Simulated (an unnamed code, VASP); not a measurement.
# Cs (linear Cs chain) in two plane-wave programs

Aim: how closely do two programs agree when they are given the same cell, functional and k mesh? The structure shown is the end of the unnamed-code relaxation below.

Method: plane waves, with VASP 6.6.1 beside it; PBE and PBEsol, in the unnamed code.

## (1) The structure

The cell holds 1 atom: 1 Cs. Cell: a = 12.000 Å, b = 12.000 Å, c = 4.965 Å, α = 90.0°, β = 90.0°, γ = 90.0°. Vacuum lies along a and b. The structure's axis is c.

## (2) the unnamed code: relaxation, PBE

The unnamed code runs on its default PAW (the set named soft_2) files.

This run makes the geometry at which the two programs are then compared.

input.yaml

```yaml
crystal:
  lattice:
    - [12.0, 0.0, 0.0]
    - [0.0, 12.0, 0.0]
    - [0.0, 0.0, 4.5384]
  atoms:
    - { symbol: Cs, position: [0.5, 0.5, 0.0] }
kpoints:
  mp_grid: { grid: [1, 1, 18] }
scf:
  occupations: { method: fermi_dirac, width: 0.05 }
hamiltonian:
  xc: pbe
relax:
  cell: { fix: [a, b, alpha, beta, gamma] }
  max_steps: 60
```

Started as:

```console
$ dft run input.yaml --threads 4 --pin off --max-ram 16384MiB --backend cpu --events-out ev --progress --plain --runs-dir out
```

Numbers of over 12 decimals in the logs are rounded to 6 here.

Log:

```text
Engine: dft, aarch64-unknown-linux-gnu
Pseudopotentials: kind: paw
Pseudopotential: Cs, paw, valence charge 9, recommended cutoff 420 eV (normal), Cs.paw
Functional definition: PBE
  parameter kappa = 0.804
  parameter beta = 0.066725
  exchange = pbe_x(kappa = kappa, mu = beta*pi^2/3)
  correlation = pbe_c(beta = beta)
Crystal: 1 atoms, lattice volume = 653.530 Å³
Basis set: ecut = 420 eV, 12847 PW (Γ), exchange–correlation on 162×162×64 points (8 copies of the dense FFT grid, shifted against one another)
Bands: 9, of which v1, the nominal top of the filled ones, is band 5 counted from 1 (4 counted from 0)
Symmetry: 16 space group operations
Space group: P4/mmm (ITA 123), of the structure as read, at distance tolerance 8.7e-5 Å
k-points: 10 of 18
Non-local potential: Cs, projectors of the file, l = 0: 3, l = 1: 2, l = 2: 2, l = 3: 2
PAW form: soft (Blöchl's): semilocal exchange-correlation on the pseudo side does not see the compensation charge
PAW one-centre angular grid: Cs, 194 points (default); XC on 64 Gauss nodes
Initial density: superposition of atomic densities (neutral atoms: chi_scale 0, normalization atom), corrected by the library's trained network
Initial wavefunctions: pseudopotential atomic-orbital guess
Functional: x = pbe(κ = 0.804, μ = 0.219515), c = pbe(β = 0.066725)
SCF iter   1: F=—  HF=-5670.366946 eV  |F-HF|=—  |Δ(HF+E_count)|=         —  Δρ=2.41e-4  dr2=9.87e-4  ethr=1.77e-3  ⟨swp⟩=8.6  Hψ=883  notcnv=0
preconditioner: auto → Resta (q_TF=auto, 1.336 Å⁻¹)  ε∞=1.6  [insulator: Δε(μ)=0.276 eV  Ē_g=1.808 eV  σ=0.050 eV  W_gap=0.88  n_scr=20 (ndim 8)  ℏωp=1.5 eV  f_vac=0.620  D(μ)=0.50/eV (n_scr^D=0)  ε∞_Penn≈1.6  vacuum switching on, ρ_ref=2.4e-4 e/Å³]
SCF iter   2: F=—  HF=-5670.371233 eV  |F-HF|=—  |Δ(HF+E_count)|=   4.29e-3  Δρ=2.33e-4  dr2=2.18e-3  ethr=1.10e-5  ⟨swp⟩=2.3  Hψ=255  notcnv=0
SCF iter   3: F=—  HF=-5670.371667 eV  |F-HF|=—  |Δ(HF+E_count)|=   4.34e-4  Δρ=1.20e-4  dr2=5.79e-4  ethr=1.10e-5  ⟨swp⟩=1.5  Hψ=95  notcnv=0
SCF iter   4: F=—  HF=-5670.371916 eV  |F-HF|=—  |Δ(HF+E_count)|=   2.49e-4  Δρ=3.06e-5  dr2=2.08e-5  ethr=6.43e-6  ⟨swp⟩=2.6  Hψ=142  notcnv=0
SCF iter   5: F=—  HF=-5670.371965 eV  |F-HF|=—  |Δ(HF+E_count)|=   4.88e-5  Δρ=1.73e-5  dr2=1.01e-5  ethr=2.31e-7  ⟨swp⟩=1.8  Hψ=102  notcnv=0
SCF iter   6: F=—  HF=-5670.371963 eV  |F-HF|=—  |Δ(HF+E_count)|=   1.32e-6  Δρ=7.38e-6  dr2=2.25e-6  ethr=1.13e-7  ⟨swp⟩=1.0  Hψ=90  notcnv=0
SCF iter   7: F=—  HF=-5670.371963 eV  |F-HF|=—  |Δ(HF+E_count)|=   2.77e-7  Δρ=3.85e-6  dr2=6.22e-7  ethr=2.50e-8  ⟨swp⟩=1.0  Hψ=90  notcnv=0
SCF iter   8: F=-5670.371963 eV  HF=-5670.371963 eV  |F-HF|=2.17e-8  |Δ(HF+E_count)|=   9.38e-8  Δρ=1.31e-6  dr2=7.19e-8  ethr=1.11e-9  ⟨swp⟩=3.4  Hψ=317  notcnv=0
SCF 1 converged in 8 iterations: F = -5670.371963 eV  dr2 = 7.19e-8
  greatest PAW one-centre occupation: 0.932 electrons in one spin orbital (limit 2), on the Cs atom at site 0 (counted from 0), in its partial waves of l = 0
relax step   1: F+E_penalty+E_count = -5670.37196299 eV  Δ(F+E_penalty+E_count) = +0.000e0 eV  max|allowed force component| = 0.000e0 eV/Å  Δτ_max = 0.0000 Å  P = +0.041 GPa  Ω = 653.530 Å³  fix = [a, b, alpha, beta, gamma]  reactions: a -0.018, b -0.018 GPa  (8 SCF iters, dr2 threshold 1.00e-7 eV, accepted)
[...]
relax step   2: F+E_penalty+E_count = -5670.37472203 eV  Δ(F+E_penalty+E_count) = -2.759e-3 eV  max|allowed force component| = 0.000e0 eV/Å  Δτ_max = 0.0000 Å  P = +0.038 GPa  Ω = 656.387 Å³  energy of the carried Pulay correction = -8.822e-7 eV  fix = [a, b, alpha, beta, gamma]  reactions: a -0.018, b -0.018 GPa  (3 SCF iters, dr2 threshold 6.37e-8 eV, accepted)
[...]
relax step   3: F+E_penalty+E_count = -5670.39501753 eV  Δ(F+E_penalty+E_count) = -2.030e-2 eV  max|allowed force component| = 0.000e0 eV/Å  Δτ_max = 0.0000 Å  P = +0.008 GPa  Ω = 688.247 Å³  energy of the carried Pulay correction = -1.055e-5 eV  fix = [a, b, alpha, beta, gamma]  reactions: a -0.017, b -0.017 GPa  (5 SCF iters, dr2 threshold 5.62e-8 eV, accepted)
[...]
relax step   4: F+E_penalty+E_count = -5670.39957105 eV  Δ(F+E_penalty+E_count) = -4.554e-3 eV  max|allowed force component| = 0.000e0 eV/Å  Δτ_max = 0.0000 Å  P = -0.007 GPa  Ω = 708.887 Å³  energy of the carried Pulay correction = -1.665e-5 eV  fix = [a, b, alpha, beta, gamma]  reactions: a -0.017, b -0.017 GPa  (5 SCF iters, dr2 threshold 8.69e-9 eV, accepted)
[...]
relax step   5: F+E_penalty+E_count = -5670.39985062 eV  Δ(F+E_penalty+E_count) = -2.796e-4 eV  max|allowed force component| = 0.000e0 eV/Å  Δτ_max = 0.0000 Å  P = -0.011 GPa  Ω = 714.938 Å³  energy of the carried Pulay correction = -1.842e-5 eV  fix = [a, b, alpha, beta, gamma]  reactions: a -0.017, b -0.017 GPa  (6 SCF iters, accepted)
[...]
relax step   6: F+E_penalty+E_count = -5670.39992985 eV  Δ(F+E_penalty+E_count) = -7.923e-5 eV  max|allowed force component| = 0.000e0 eV/Å  Δτ_max = 0.0000 Å  P = -0.010 GPa  Ω = 714.938 Å³  fix = [a, b, alpha, beta, gamma]  reactions: a -0.017, b -0.017 GPa  stress off target by 2.29e-3 GPa on what of the cell is left free  SCF on the basis re-selected at this cell (its energy is not comparable with the rows above)  (6 SCF iters)
basis re-selected at this cell: Δ(F+E_penalty+E_count) = -7.923e-5 eV, ΔP = +0.000 GPa vs the last step (what re-selecting the basis moved, of the pressure what is left beyond the Pulay correction that the steps carried, after the strain that the cell walked since its last selection, with what the two solves' SCF thresholds leave and, on support functions, any second-order correction that the steps lacked; it is no measure of the basis error at this ecutwfc). The dense FFT grid was sized anew with the basis: this SCF ran on 81×81×36 points, the steps before it on 81×81×32, so part of this shift can come from that change (see relax.cell in the input reference). [rest of the remark cut]
SCF converged after 6 iterations
Free energy (F): -5670.399930 eV
Harris-Foulkes:  -5670.399930 eV  (|F-HF|=2.73e-12)
Internal energy: -5670.392888 eV  (E = F + TS)
E sigma→0 (E₀):  -5670.396409 eV
Entropy (-TS):   -0.007042 eV (-7.042 meV/atom)
Fermi energy:    -1.377721 eV
--- Per-component energies (eV) ---
  E_band       = -128.032408
  E_kinetic    = 140.192849
  E_local      = -794.152868  (includes V_loc(G=0)·N_el)
  E_nonlocal   = 30.307188
  E_hartree    = 320.115398
  E_xc         = -172.277300
  E_vxc        = -123.739616  (∫ρ·V_xc dr)
  E_paw        = -5066.792622  (= ΣΔE_a)
  E_vpaw       = -20.870778  (= ΣTr[D̂ρ^β])
  E_aug_tail   = -0.000001  (compensation charges beyond the density's cutoff)
  E_ewald      = -127.785533
  E_smearing   = -0.007042  (= −TS)
  E_closure    = -0.000000  (closes the sum)
  Σ components = -5670.399930   (vs F -5670.399930, Δ=0.00e0)
--- Forces (eV/Å), atoms counted from 1 ---
  atom   1  Cs    -0.00000000    -0.00000000     0.00000000
  max |Σ_I F_I| component: 3.16e-30 eV/Å
--- Stress (GPa, compression-positive) ---
       -0.016848       0.000000       0.000000
        0.000000      -0.016848       0.000000
        0.000000       0.000000       0.002286
  P = ⅓ Tr σ = -0.0105 GPa (-0.105 kbar)
--- Relaxed structure (5 steps of the walk, 5 accepted, 1 SCFs on fresh bases) ---
  F+E_penalty+E_count = -5670.39992985 eV   max|allowed force component| = 0.000e0 eV/Å   (the final SCF, on the basis selected at the relaxed cell)
  cell:  # Å, volume = 714.9380 Å³
    - [12.0, 0.0, 0.0]
    - [0.0, 12.0, 0.0]
    - [0.0, 0.0, 4.964848]
  atoms:
    - { symbol: Cs, position: [0.5, 0.5, 0.0] }
```

It took 8.1 s on 4 threads of Arm Neoverse V1, shared host; peak memory 0.74 GiB.

The column dr2 measures how far the density is from self-consistency, as an energy; F and HF (Harris–Foulkes) agree once it is small.

## (3) VASP: single point, PBE

The same cell, functional, mesh and smearing now go to VASP, with its own data sets.

Lines of VASP's logs that name or quote its potential files are left out.

INCAR

```
SYSTEM = Cs
PREC = Accurate
ENCUT = 500
EDIFF = 1E-06
NELM = 120
ISMEAR = -1
SIGMA = 0.05
LREAL = .FALSE.
ALGO = Normal
GGA = PE
NBANDS = 10
LORBIT = 11
LWAVE = .FALSE.
LCHARG = .FALSE.
ISIF = 2
LASPH = .TRUE.
GGA_COMPAT = .FALSE.
```

POSCAR

```
Cs
1.0
   12.0000000000      0.0000000000      0.0000000000
    0.0000000000     12.0000000000      0.0000000000
    0.0000000000      0.0000000000      4.9648475678
Cs
1
Direct
    0.5000000000      0.5000000000      0.0000000000
```

KPOINTS

```
Automatic mesh
0
Gamma
1 1 18
0 0 0
```

PAW data sets: Cs_sv (PBE family, release 64).

Started as:

```console
$ mpirun -np 1 vasp_std
```

Log:

```text
[banner, memory and clock lines left out]
running    1 mpi-ranks, on    1 nodes
 distrk:  each k-point on    1 cores,    1 groups
 distr:  one band on    1 cores,    1 groups

 POSCAR found type information on POSCAR Cs
 POSCAR found :  1 types and       1 ions
 LDA part: xc-table for (Slater+PW92), standard interpolation
 POSCAR, INCAR and KPOINTS ok, starting setup
 FFT: planning ... GRIDC
 FFT: planning ... GRID_SOFT
 FFT: planning ... GRID
 WAVECAR not read
 entering main loop
       N       E                     dE             d eps       ncg     rms          rms(c)
DAV:   1     0.605181756673E+02    0.60518E+02   -0.21433E+03   256   0.437E+02
DAV:   2     0.737010539596E+01   -0.53148E+02   -0.52336E+02   280   0.907E+01
DAV:   3    -0.290745840321E+00   -0.76609E+01   -0.76525E+01   230   0.419E+01
DAV:   4    -0.482577641834E+00   -0.19183E+00   -0.19175E+00   334   0.783E+00
DAV:   5    -0.483229494432E+00   -0.65185E-03   -0.65185E-03   310   0.299E-01    0.315E-01
DAV:   6    -0.484645960635E+00   -0.14165E-02   -0.25522E-03   266   0.260E-01    0.231E-01
DAV:   7    -0.485646156567E+00   -0.10002E-02   -0.18712E-02   300   0.639E-01    0.618E-02
DAV:   8    -0.486377329855E+00   -0.73117E-03   -0.18264E-03   232   0.187E-01    0.332E-02
DAV:   9    -0.486129637559E+00    0.24769E-03   -0.55991E-04   322   0.813E-02    0.208E-02
DAV:  10    -0.486244283360E+00   -0.11465E-03   -0.37004E-04   238   0.560E-02    0.120E-02
DAV:  11    -0.486305348368E+00   -0.61065E-04   -0.45784E-05   256   0.159E-02    0.906E-03
DAV:  12    -0.486404783954E+00   -0.99436E-04   -0.14105E-04   216   0.287E-02    0.382E-03
DAV:  13    -0.486466613344E+00   -0.61829E-04   -0.33707E-05   278   0.181E-02    0.195E-03
DAV:  14    -0.486482126868E+00   -0.15514E-04   -0.73074E-06   254   0.753E-03    0.128E-03
DAV:  15    -0.486486461401E+00   -0.43345E-05   -0.27477E-06   244   0.560E-03    0.573E-04
DAV:  16    -0.486486778170E+00   -0.31677E-06   -0.56541E-07   218   0.243E-03
   1 F= -.48648678E+00 E0= -.48296531E+00  d E =-.704294E-02
```

Parts of OUTCAR (step 3):

```text
ion  position               nearest neighbor table
   1  0.500  0.500  0.000-

  LATTYP: Found a simple tetragonal cell.
 ALAT       =    12.0000000000
 C/A-ratio  =     0.4137372973

 Subroutine GETGRP returns: Found 16 space group operations
 (whereof 16 operations were pure point group operations)

The static configuration has the point symmetry D_4h.

 Found     10 irreducible k-points:

   k-points           NKPTS =     10   k-points in BZ     NKDIM =     10   number of bands    NBANDS=     10

   dimension x,y,z NGX =    90 NGY =   90 NGZ =   36
   dimension x,y,z NGXF=   180 NGYF=  180 NGZF=   72

   ENCUT  =  500.0 eV  36.75 Ry    6.06 a.u.  21.88 21.88  9.05*2*pi/ulx,y,z

   NELECT =       9.0000    total number of electrons

 k-points in reciprocal lattice and weights: Automatic mesh
   0.00000000  0.00000000  0.00000000       0.056
   0.00000000  0.00000000  0.05555556       0.111
   0.00000000  0.00000000  0.11111111       0.111
   0.00000000  0.00000000  0.16666667       0.111
   0.00000000  0.00000000  0.22222222       0.111
   0.00000000  0.00000000  0.27777778       0.111
   0.00000000  0.00000000  0.33333333       0.111
   0.00000000  0.00000000  0.38888889       0.111
   0.00000000  0.00000000  0.44444444       0.111
   0.00000000  0.00000000  0.50000000       0.056

 average (electrostatic) potential at core
       1 -55.7451

 E-fermi :  -1.6634

 k-point     1 :       0.0000    0.0000    0.0000
  band No.  band energies     occupation
      1     -25.9787      2.00000
      2     -12.8029      2.00000
      3     -12.8029      2.00000
      4     -12.6430      2.00000
      5      -2.2332      1.99998
      6      -0.4721      0.00000
      7      -0.4721      0.00000
      8      -0.4065      0.00000
      9      -0.2043      0.00000
     10       0.0210      0.00000

 k-point     2 :       0.0000    0.0000    0.0556
  band No.  band energies     occupation
      1     -25.9785      2.00000
      2     -12.8024      2.00000
      3     -12.8024      2.00000
      4     -12.6484      2.00000
      5      -2.2028      1.99996
      6      -0.4660      0.00000
      7      -0.4660      0.00000
      8      -0.3799      0.00000
      9      -0.1877      0.00000
     10       0.0362      0.00000

 k-point     3 :       0.0000    0.0000    0.1111
  band No.  band energies     occupation
      1     -25.9779      2.00000
      2     -12.8008      2.00000
      3     -12.8008      2.00000
      4     -12.6638      2.00000
      5      -2.1133      1.99975
      6      -0.4494      0.00000
      7      -0.4494      0.00000
      8      -0.3007      0.00000
      9      -0.1381      0.00000
     10       0.0812      0.00000

  Total       -0.0814608     -0.0814608      0.0047147      0.0000000     -0.0000000      0.0000000
  in kB       -0.1825537     -0.1825537      0.0105656      0.0000000     -0.0000000      0.0000000
  external PRESSURE =      -0.1181806 kB  Pullay stress =       0.0000000 kB

  energy-cutoff  :      500.00
  volume of cell :      714.94
      direct lattice vectors                 reciprocal lattice vectors
    12.000000000  0.000000000  0.000000000     0.083333333  0.000000000  0.000000000
     0.000000000 12.000000000  0.000000000     0.000000000  0.083333333  0.000000000
     0.000000000  0.000000000  4.964847568     0.000000000  0.000000000  0.201416053

 POSITION                                       TOTAL-FORCE (eV/Angst)
 -----------------------------------------------------------------------------------
      6.00000      6.00000      0.00000         0.000000      0.000000      0.000000
 -----------------------------------------------------------------------------------
    total drift:                                0.000000     -0.000000     -0.000000

  FREE ENERGIE OF THE ION-ELECTRON SYSTEM (eV)
  ---------------------------------------------------
  free  energy   TOTEN  =        -0.4864867782 eV

  energy  without entropy=       -0.4794438349  energy(sigma->0) =       -0.48296531

 total charge
# of ion       s       p       d       tot
------------------------------------------
    1        1.861   4.672   0.004   6.537

[... 3 further parts left out ...]
```

This run has no spin polarisation. Its electron count is odd, so without a moment it is a metal by construction.

## (4) Side by side

Known differences besides the potentials themselves: the cutoff is 420 eV in the unnamed code and 500 eV in VASP; the unnamed code's pressure holds a Pulay correction, VASP's none. Total energies have different zeros and are not compared.

The two programs side by side:

```
      quantity  unnamed  VASP  difference
pressure (GPa)   -0.01  -0.01        0.00
```

## (5) the unnamed code: relaxation, PBEsol

This run makes the geometry at which the two programs are then compared. The cell compared in this pair holds 699.60 Å³, against 714.94 Å³ for the pair before.

The structure compared here is the end of the unnamed-code relaxation.

input.yaml, the sections that differ from step 2:

```yaml
crystal:
  lattice:
    - [12.0, 0.0, 0.0]
    - [0.0, 12.0, 0.0]
    - [0.0, 0.0, 4.5384]
  atoms:
    - { symbol: Cs, position: [0.5, 0.5, 0.0], spin: 0.5 }
magnetization:
  spin_polarized: true
hamiltonian:
  xc: pbesol
# kpoints, scf, relax: as in step 2
```

Started as:

```console
$ dft run input.yaml --threads 4 --pin off --max-ram 16384MiB --backend cpu --events-out ev --progress --plain --runs-dir out
```

Log:

```text
[...]
Crystal: 1 atoms, lattice volume = 653.530 Å³
Basis set: ecut = 420 eV, 12847 PW (Γ), exchange–correlation on 162×162×64 points (8 copies of the dense FFT grid, shifted against one another)
Bands: 9, of which v1, the nominal top of the filled ones, is band 5 counted from 1 (4 counted from 0)
[... 1 set-up line as in the run before ...]
[...]
-0.016258       0.000000       0.000000
        0.000000      -0.016258       0.000000
        0.000000       0.000000       0.006836
  P = ⅓ Tr σ = -0.0086 GPa (-0.086 kbar)
--- Relaxed structure (4 steps of the walk, 4 accepted, 1 SCFs on fresh bases) ---
[...]
cell:  # Å, volume = 699.5973 Å³
    - [12.0, 0.0, 0.0]
    - [0.0, 12.0, 0.0]
    - [0.0, 0.0, 4.858314]
  atoms:
    - { symbol: Cs, position: [0.5, 0.5, 0.0] }
[key lines of the parts left out:]
SCF converged after 5 iterations
Magnetization: -0.0000 μB (4.5000 up, 4.5000 down)
Free energy (F): -5585.375366 eV
Fermi energy:    -1.359348 eV
```

Run time: 16 s. Hardware: 4 threads of Arm Neoverse V1, shared host; peak memory 0.83 GiB.

## (6) VASP: single point, PBEsol

The same cell, functional, mesh and smearing now go to VASP, with its own data sets.

Changes to INCAR since step 3:

```diff
@@ -4,3 +4,3 @@
 EDIFF = 1E-06
-NELM = 120
+NELM = 200
 ISMEAR = -1
@@ -9,4 +9,6 @@
 ALGO = Normal
-GGA = PE
-NBANDS = 10
+GGA = PS
+NBANDS = 11
+ISPIN = 2
+MAGMOM = -0
 LORBIT = 11
```

Changes to POSCAR since step 3:

```diff
@@ -4,3 +4,3 @@
     0.0000000000     12.0000000000      0.0000000000
-    0.0000000000      0.0000000000      4.9648475678
+    0.0000000000      0.0000000000      4.8583143432
 Cs
```

KPOINTS is that of step 3.

Started as:

```console
$ mpirun -np 1 vasp_std
```

Log:

```text
[banner, memory and clock lines left out]
running    1 mpi-ranks, on    1 nodes
[...]
|                                                                             |
|               ----> ADVICE to this user running VASP <----                  |
|                                                                             |
|     You enforced a specific xc type in the INCAR file but a different       |
|     [... a line on the potential file left out ...]
|     I HOPE YOU KNOW WHAT YOU ARE DOING!                                     |
|                                                                             |

 LDA part: xc-table for (Slater+PW92), standard interpolation
 POSCAR, INCAR and KPOINTS ok, starting setup
[...]
entering main loop
       N       E                     dE             d eps       ncg     rms          rms(c)
DAV:   1     0.598377345156E+02    0.59838E+02   -0.21775E+03   560   0.405E+02
DAV:   2     0.725376264341E+01   -0.52584E+02   -0.52021E+02   606   0.826E+01
DAV:   3    -0.333573450298E+00   -0.75873E+01   -0.75748E+01   533   0.385E+01
DAV:   4    -0.521148192433E+00   -0.18757E+00   -0.18752E+00   695   0.706E+00
[...]
DAV:  16    -0.523056156269E+00   -0.14812E-04   -0.72721E-06   500   0.879E-03    0.103E-03
DAV:  17    -0.523065527255E+00   -0.93710E-05   -0.10794E-05   440   0.114E-02    0.528E-04
DAV:  18    -0.523065911489E+00   -0.38423E-06   -0.32606E-06   476   0.915E-03
   1 F= -.52306591E+00 E0= -.51985328E+00  d E =-.642527E-02  mag=    -0.0000
```

From OUTCAR (step 6):

```text
  Total       -0.0754378     -0.0754378      0.0264584      0.0000000      0.0000000      0.0000000
  in kB       -0.1727633     -0.1727633      0.0605934      0.0000000      0.0000000      0.0000000
  external PRESSURE =      -0.0949778 kB  Pullay stress =       0.0000000 kB

  FREE ENERGIE OF THE ION-ELECTRON SYSTEM (eV)
  ---------------------------------------------------
  free  energy   TOTEN  =        -0.5230659115 eV

  energy  without entropy=       -0.5166406420  energy(sigma->0) =       -0.51985328

 magnetization (x)
# of ion       s       p       d       tot
------------------------------------------
    1        0.000   0.000   0.000   0.000

[... 1 part as in an earlier step ...]

[... 3 further parts left out ...]
[key lines of the parts left out:]
E-fermi :  -1.6508
```

## (7) Differences

What differs besides the data sets and the points named for the pairs above, as far as they apply: the unnamed code makes its cores anew for this functional, VASP keeps those of its PBE data sets. Total energies have different zeros and are not compared.

Both answers:

```
      quantity  unnamed  VASP  difference
pressure (GPa)   -0.01  -0.01        0.00
```

## (8) Summary of results

| Property | Result |
| --- | --- |
| difference in pressure (single point, PBE) | 0.0014 GPa |
| difference in pressure (single point, PBEsol) | 9.4e-4 GPa |

**Reading.** The difference in pressure is 0.0014 GPa (single point, PBE), within the 1 GPa picked in this series as the mark of a large difference. How closely two codes agree says nothing of how well the functional describes the real material.

[Lines on the potential files, build, host, timing and source positions are cut from VASP's logs without a mark.]

[Logs are printed without paths, hosts, clocks, repeated set-up lines and the standing remarks that a program may print on its own settings, such as how far it seeks lower states.]

[Hosts, paths, dates, database ids (printed as entryN), source tags and the programs' standing remarks are cut or masked in the printed files.]

[VASP runs that did not converge can be left out without a line of their own.]
